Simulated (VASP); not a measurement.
Computed with PBE GGA, VASP's PBE PAW potentials (set 64) (plane waves; VASP).

Input for VASP

INCAR:
```
ALGO = Normal   ! blocked Davidson
ISMEAR = 0   ! Gaussian
SIGMA = 0.01
LCHARG = F
LREAL = F
GGA = PE   ! PBE
LASPH = T
NELM = 100   ! most electronic steps
PREC = Accurate
SYSTEM = BN
ENCUT = 520
EDIFF = 1E-8   ! SCF stop (eV)
LWAVE = F
LEPSILON = T
```

KPOINTS:
```
K-points
0
G
 12 12 12
```

### POSCAR
```
BN
1
    0.0000000000     1.8127176363     1.8127176363
    1.8127176363     0.0000000000     1.8127176363
    1.8127176363     1.8127176363     0.0000000000
B N
1 1
Direct
  0.0000000000   0.0000000000   0.0000000000
  0.2500000000   0.2500000000   0.2500000000
```

POTCAR, in this order: B N (PBE.64 set). Program: vasp_std.

What VASP printed:

**OUTCAR**
```


 HEAD OF MICROSCOPIC STATIC DIELECTRIC TENSOR (INDEPENDENT PARTICLE, excluding Hartree and local field effects)
 ------------------------------------------------------
           4.708241     0.000000    -0.000000
           0.000000     4.708241     0.000000
          -0.000000     0.000000     4.708241
 ------------------------------------------------------

 MACROSCOPIC STATIC DIELECTRIC TENSOR (including local field effects in DFT)
 ------------------------------------------------------
           4.614714     0.000000    -0.000000
          -0.000000     4.614714     0.000000
           0.000000    -0.000000     4.614714
 ------------------------------------------------------

 PIEZOELECTRIC TENSOR (including local field effects)  for field in x, y, z        (e  Angst)
          XX          YY          ZZ          XY          YZ          ZX
  --------------------------------------------------------------------------------
  x     0.00000    -0.00000    -0.00000     0.00000    -0.77206     0.00000
  y     0.00000     0.00000     0.00000     0.00000     0.00000    -0.77206
  z    -0.00000    -0.00000     0.00000    -0.77206     0.00000     0.00000

 PIEZOELECTRIC TENSOR (including local field effects)  for field in x, y, z        (C/m^2)
          XX          YY          ZZ          XY          YZ          ZX
  --------------------------------------------------------------------------------
  x     0.00000    -0.00000    -0.00000     0.00000    -1.03834     0.00000
  y     0.00000     0.00000     0.00000     0.00000     0.00000    -1.03834
  z    -0.00000    -0.00000     0.00000    -1.03834     0.00000     0.00000

 BORN EFFECTIVE CHARGES (including local field effects) (in |e|, cummulative output)
 ---------------------------------------------------------------------------------
 ion    1
    1     1.91136     0.00000     0.00000
    2     0.00000     1.91136    -0.00000
    3    -0.00000    -0.00000     1.91136
 ion    2
    1    -1.91136     0.00000    -0.00000
    2     0.00000    -1.91136     0.00000
    3     0.00000     0.00000    -1.91136
```
(Selected blocks of OUTCAR.)

The compound is BN in the zinc blende structure. It was relaxed first.
